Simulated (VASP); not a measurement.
Given:

```
CsBr
1.0
    4.24817     0.00000     0.00000
    0.00000     4.24817     0.00000
    0.00000     0.00000     4.24817
Cs Br
1 1
Direct
  0.00000   0.00000   0.00000
  0.50000   0.50000   0.50000
```

All values below come from PBEsol GGA, VASP's PBE PAW potentials (set 64) (plane waves; VASP 6.6.1). Numerical set-up: 480 eV cut-off, 6×6×6 Γ-centred mesh, Gaussian smearing of 0.050 eV, potentials Cs_sv Br.

Unless said otherwise, spin-orbit coupling is left out, though it shifts the bands of the heavy elements here.

Each row applies one change to this cell, which was relaxed at other settings and keeps the small stress of the first row; at a fixed cut-off the stress holds a Pulay part, so it need not integrate to ΔE exactly. Stress is in GPa, positive when the cell is compressed; gaps are those on the k-mesh, and 0.00 means metallic.

| change | ΔE (meV/atom) | σxx | σyy | σzz | largest shear component, with its sign (GPa) | largest force (eV/Å) | gap (eV) |
|---|---|---|---|---|---|---|---|
| none | 0.0 | -0.01 | -0.01 | -0.01 | 0.00 | 0.000 | 4.42 |
| biaxial strain of -4.0 % in the xy plane | ___ | ___ | ___ | ___ | ___ | ___ | ___ |
| shear strain γ_xz = +2.0 % | 0.4 | 0.00 | 0.01 | 0.00 | -0.17 | 0.000 | 4.41 |
| uniaxial strain of -4.0 % along y | ___ | ___ | ___ | ___ | ___ | ___ | ___ |
| uniaxial strain of -1.5 % along y | 0.9 | 0.12 | 0.47 | 0.12 | 0.00 | 0.000 | 4.43 |
| shear strain γ_yz = +2.0 % | 0.4 | 0.01 | 0.00 | 0.00 | -0.17 | 0.000 | 4.41 |

**Question.** Complete the blanks.

**Answer.** 
- biaxial strain of -4.0 % in the xy plane, ΔE (meV/atom): 16.9
- biaxial strain of -4.0 % in the xy plane, σxx: 1.91
- biaxial strain of -4.0 % in the xy plane, σyy: 1.91
- biaxial strain of -4.0 % in the xy plane, σzz: 0.94
- biaxial strain of -4.0 % in the xy plane, largest shear component, with its sign (GPa): 0.00
- biaxial strain of -4.0 % in the xy plane, largest force (eV/Å): 0.000
- biaxial strain of -4.0 % in the xy plane, gap (eV): 4.45
- uniaxial strain of -4.0 % along y, ΔE (meV/atom): 6.4
- uniaxial strain of -4.0 % along y, σxx: 0.38
- uniaxial strain of -4.0 % along y, σyy: 1.36
- uniaxial strain of -4.0 % along y, σzz: 0.38
- uniaxial strain of -4.0 % along y, largest shear component, with its sign (GPa): 0.00
- uniaxial strain of -4.0 % along y, largest force (eV/Å): 0.000
- uniaxial strain of -4.0 % along y, gap (eV): 4.42

Failed runs are left out, and for metals the shear rows, which the mesh's noise covers.

The compound is CsBr in the CsCl type structure.
